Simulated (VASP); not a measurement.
```
CELL_PARAMETERS angstrom
      3.06139     0.00000     0.00000
      0.00000     3.06139     0.00000
      0.00000     0.00000     3.77477
ATOMIC_POSITIONS crystal
  Hg 0.00000 0.00000 0.00000
  Pd 0.50000 0.50000 0.50000
```

The base run (VASP): PBE GGA, plane waves, VASP's PBE PAW potentials (set 64). Settings: 400 eV cut-off, 11×11×9 Γ-centred mesh, first-order Methfessel-Paxton smearing of 0.10 eV, potentials Hg Pd.

One setting is varied; ΔE counts from the most expensive setting. The base run took about 30 core-seconds. Costs are core time on shared hosts, one run each; read them as rough ratios.

The base run's pressure lies -0.25 GPa from that at 775 eV (Pulay error).

```csv
setting,cost over the base run,electronic steps,ΔE (meV/atom),pressure (GPa)
KPOINTS 1×1×1 Γ-centred mesh,about 1/9,13,-1937.7,5.36
KPOINTS 3×3×2 Γ-centred mesh,about 1/7,12,-109.2,0.56
KPOINTS 6×6×5 Γ-centred mesh,about 1/3,12,6.3,2.34
base run,reference,12,-1.5,2.71
KPOINTS 12×12×10 Γ-centred mesh,within a factor of 2,12,-1.4,2.57
KPOINTS 14×14×11 Γ-centred mesh,within a factor of 2,12,-1.4,2.73
KPOINTS 15×15×12 Γ-centred mesh,within a factor of 2,12,0.0,2.70
```

Left out are runs that failed, have no time on record or changed the cell.

The structure comes from a computed database's HgPd entry (P4/mmm); how it stands against other phases isn't given here. The cell was not relaxed at this level.
